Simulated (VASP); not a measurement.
A slab of MoTe2 (12 atoms) lies on a slab of Pt (28 atoms), which is strained to the upper slab's lattice; vacuum lies outside, and all atoms relax. 3 lateral placings were started. The work of adhesion counts from the two slabs relaxed apart in the same cell; bare or polar faces keep loose bonds or charge there, which raises it. The numbers are results of PBE GGA with D3 dispersion (Becke-Johnson damping), VASP's PBE PAW potentials (set 64) (plane waves; VASP 6.6.1), not measurements. Numerical set-up: PREC = Normal, LREAL = Auto, 350 eV cut-off, 4×4×1 Γ-centred mesh, first-order Methfessel-Paxton smearing of 0.10 eV, potentials Pt Te Mo.

The placing of lowest energy ends as:

```xyz
40
Lattice="7.0400 0.0000 0.0000 -3.5200 6.0968 0.0000 0.0000 0.0000 28.2913" Properties=species:S:1:pos:R:3 pbc="T T T"
Pt    -3.5200     6.0968     7.4235
Pt     0.5010     1.4514     9.7709
Pt     1.5060     0.2955    12.1683
Pt     0.0000     0.0000    14.5938
Pt    -0.5013     2.6144     7.3102
Pt     0.0000     4.0645     9.6995
Pt     1.0003     2.9006    12.0919
Pt    -0.5242     2.6238    14.5196
Pt    -1.0052     5.2238     7.3102
Pt     3.0171     0.5788     9.7608
Pt     0.5079     5.5128    12.0919
Pt    -0.9857     5.2389    14.5196
Pt     2.0146     1.7400     7.3661
Pt     2.5127     3.1945     9.7608
Pt     3.5200     2.0323    12.1507
Pt     2.0035     1.7506    14.5698
Pt     1.5065     4.3555     7.3102
Pt     2.0126     5.8050     9.7709
Pt     3.0229     4.6449    12.1683
Pt     1.5099     4.3310    14.5196
Pt     4.5258     0.8747     7.3661
Pt     5.0301     2.3235     9.7608
Pt     6.0312     1.1565    12.1683
Pt     4.5222     0.8598    14.5698
Pt     4.0195     3.4821     7.3661
Pt    -2.5136     4.9373     9.7709
Pt    -1.5082     3.7802    12.0919
Pt     4.0343     3.4864    14.5698
Te     1.7648     3.0397    20.6772
Te     1.7562     3.0292    17.0325
Te     3.5251     0.0085    20.6772
Te     3.5385     0.0063    17.0325
Te     5.2701     3.0486    20.6772
Te     5.2653     3.0613    17.0325
Te    -3.5200     6.0968    20.6423
Te    -3.5200     6.0968    17.1692
Mo     3.5200     2.0323    18.8581
Mo     1.7263     5.0581    18.8671
Mo    -0.0027     2.0727    18.8671
Mo    -1.7236     5.0628    18.8671
```

**Question.** Give the work of adhesion of this placing, and how much the placing matters.

**Answer.** 1.81 J/m²; the other placings bind by up to 0.01 J/m² less. This is a chemically bonded contact.
```csv
placing,work of adhesion (J/m²),distance between the slabs (Å),work function on the MoTe2 side (eV),on the Pt side (eV)
1,1.80,2.27,4.31,5.87
2,1.81,2.45,4.30,5.86
3,1.81,2.44,4.32,5.87
```

Runs of the series that failed, ran out of time, didn't relax or are held back are left out.
